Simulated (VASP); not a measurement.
Calculation: PBEsol GGA, VASP's PBE PAW potentials (set 64) (plane waves; VASP 6.6.1).

The input files of a VASP run:

### KPOINTS
```
Automatic mesh
0
G
  8 8 6
0 0 0
```

INCAR:
```
ALGO  =  Normal
EDIFF  =  1E-7
ENCUT  =  480
GGA  =  PS
ISIF  =  2
ISMEAR  =  1
ISPIN  =  2
LASPH  =  .True.
LCHARG  =  .False.
LMAXMIX  =  4
LORBIT  =  10
LREAL  =  .False.
LWAVE  =  .False.
MAGMOM  =  2*2.8 2*-0.1
NELM  =  100
PREC  =  Accurate
SIGMA  =  0.1
SYSTEM  =  MnSb
```

**POSCAR**
```
MnSb
1
    1.9691143606    -3.4106061910     0.0000000000
    1.9691143606     3.4106061910     0.0000000000
    0.0000000000     0.0000000000     5.3835632929
Mn Sb
2 2
Direct
  0.0000000000   0.0000000000   0.5000000000
  0.0000000000   0.0000000000   0.0000000000
  0.3333330000   0.6666670000   0.2500000000
  0.6666670000   0.3333330000   0.7500000000
```

POTCAR, in this order: Mn_pv Sb (PBE.64 set). Program: vasp_std.

Unless said otherwise, spin-orbit coupling is left out, though it shifts the bands of the heavy elements here.

### Question
Predict the energy per atom (σ→0), cell moment, pressure, band gap (on the k-mesh).

### Answer

The energy per atom (σ→0) is -7.116 eV/atom and the cell moment is 5.36 μB. The band gap (on the k-mesh) is none (metal, semimetal or under 0.01 eV) and the pressure comes out as 2.96 GPa.

**OSZICAR**
```
...
DAV:  12    -0.284650708093E+02    0.70827E-04   -0.29409E-04  4300   0.133E-01    0.121E-01
DAV:  13    -0.284650624551E+02    0.83542E-05   -0.72791E-05  4515   0.604E-02    0.483E-02
DAV:  14    -0.284650632069E+02   -0.75182E-06   -0.98399E-06  4509   0.249E-02    0.242E-02
DAV:  15    -0.284650634587E+02   -0.25182E-06   -0.91454E-07  4466   0.952E-03    0.122E-02
DAV:  16    -0.284650627737E+02    0.68506E-06   -0.34794E-07  3411   0.486E-03    0.318E-03
DAV:  17    -0.284650626216E+02    0.15202E-06   -0.75475E-08  2074   0.274E-03    0.131E-03
DAV:  18    -0.284650626844E+02   -0.62762E-07   -0.29394E-08  2035   0.155E-03
   1 F= -.28465063E+02 E0= -.28464822E+02  d E =-.720904E-03  mag=     5.3580
```

The compound is MnSb in the NiAs type structure. This cell was strained or had an atom moved on purpose.
